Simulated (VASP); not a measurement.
VASP runs on MoTe₂ (atoms displaced from the space group 194 structure) share one base input (PBE GGA, plane waves, VASP's PBE PAW potentials (set 64)) and change the settings named in each case.

### KPOINTS
```
Automatic mesh
0
Gamma
5 5 1
0 0 0
```

INCAR:
```
SYSTEM=MoTe2
PREC=Accurate; ENCUT=300; LREAL=F
LASPH=T
EDIFF=1E-6; NELM=100; ALGO=Normal
LMAXMIX=4
ISMEAR=-1; SIGMA=0.05
GGA=PE
ISIF=2
LWAVE=F; LCHARG=F
```

**POSCAR**
```
MoTe2
1
    1.7600000000    -3.0484090000     0.0000000000
    1.7600000000     3.0484090000     0.0000000000
    0.0000000000     0.0000000000    13.9600000000
Te Mo
4 2
Direct
  0.3173130000   0.6642960000   0.8768910000
  0.6649240000   0.3308850000   0.3800250000
  0.6716240000   0.3312160000   0.1208990000
  0.3480640000   0.6798660000   0.6219040000
  0.3260740000   0.6717410000   0.2500740000
  0.6720000000   0.3219960000   0.7502070000
```

POTCAR, in this order: Te Mo_sv (PBE.64 set). Program: vasp_std.

| change | E(σ→0) (eV/atom) | pressure (GPa) | largest force (eV/Å) |
|---|---|---|---|
| base run | -5.9736 | 3.62 | 1.088 |
| GGA = PS | -6.5434 | -0.26 | 1.071 |
| GGA_COMPAT = .FALSE., LNONCOLLINEAR = .TRUE., LSORBIT = .TRUE., MAGMOM = 0.0 0.0 0.0 0.0 0.0 0.0 0.0 0.0 0.0 0.0 0.0 0.0 0.0 0.0 0.0 0.0 0.0 0.0, program vasp_ncl | -6.0741 | 3.75 | 1.082 |
| KPOINTS 5×5×2 Γ-centred mesh | -5.9826 | 3.47 | 1.089 |
 Energies of different potentials or functionals have different zeros.  Unless said otherwise, spin-orbit coupling is left out, though it shifts the bands of the heavy elements here. At 300 eV the pressure can carry a Pulay error.

Left out are runs that ran out of time, are held back, or changed the cell or the kind of run, fixed moments of cells without a moment, rows past the twelfth, gaps on odd meshes, pressures of charged cells and columns that move by less than the noise.

The structure is a typed MoTe2 crystal. The cell was not relaxed at this level, its atoms were moved at random.
